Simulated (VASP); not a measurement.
VASP runs on MnAs (NiAs type) share one base input (PBE GGA, plane waves, VASP's PBE PAW potentials (set 64)) and change the settings named in each case.

INCAR:
```
SYSTEM  =  MnAs
PREC  =  Accurate; ENCUT  =  400; LREAL  =  .FALSE.
LASPH  =  .TRUE.
EDIFF  =  1E-6; NELM  =  100; ALGO  =  Normal
LMAXMIX  =  4
ISMEAR  =  1; SIGMA  =  0.1
GGA  =  PE
MAGMOM  =  2*3.6 2*0.0
ISPIN  =  2
ISIF  =  2
LWAVE  =  .FALSE.; LCHARG  =  .FALSE.; LORBIT  =  10
```

File POSCAR:
```
MnAs
3.720
  0.5000000000  -0.8660252688   0.0000000000
  0.5000000000   0.8660252688   0.0000000000
  0.0000000000   0.0000000000   1.5322580645
Mn As
2 2
Cartesian
  0.0000000000   0.0000000000   0.7661290323
  0.0000000000   0.0000000000   0.0000000000
  0.5000000000   0.2886756670   0.3830645161
  0.5000000000  -0.2886756670   1.1491935484
```

### KPOINTS
```
Automatic mesh
0
Gamma
9 9 5
0 0 0
```

POTCAR, in this order: Mn_pv As (PBE.64 set). Program: vasp_std.

```tsv
change	E(σ→0) (eV/atom)	moment (μB)	−TS (eV)
base run	-7.0520	6.27	0.0006
ISMEAR = -1, SIGMA = 0.01	-7.0519	6.30	-0.0011
ISMEAR = 2, SIGMA = 0.5	-7.0525	6.31	-0.0058
ISMEAR = -1	-7.0520	6.24	-0.0880
ISMEAR = 0, SIGMA = 0.02	-7.0519	6.30	-0.0007
ISMEAR = 2, SIGMA = 0.05	-7.0519	6.30	-0.0004
ISMEAR = 0, SIGMA = 0.01	-7.0520	6.31	-0.0001
ISMEAR = -5, SIGMA removed	-7.0541	6.30	0.0000
ISMEAR = -4, SIGMA removed	(withheld)	(withheld)	0.0000
```

Some entries are withheld; supply them.

- ISMEAR = -4, SIGMA removed, E(σ→0) (eV/atom): -7.0402
- ISMEAR = -4, SIGMA removed, moment (μB): 6.29

The moments were started parallel, and other spin orders were not tried in this run.

Left out are runs that ran out of time, are held back, or changed the cell or the kind of run, fixed moments of cells without a moment, rows past the twelfth, gaps on odd meshes, pressures of charged cells and columns that move by less than the noise.

The compound is MnAs in the NiAs type structure. The cell was not relaxed at this level.
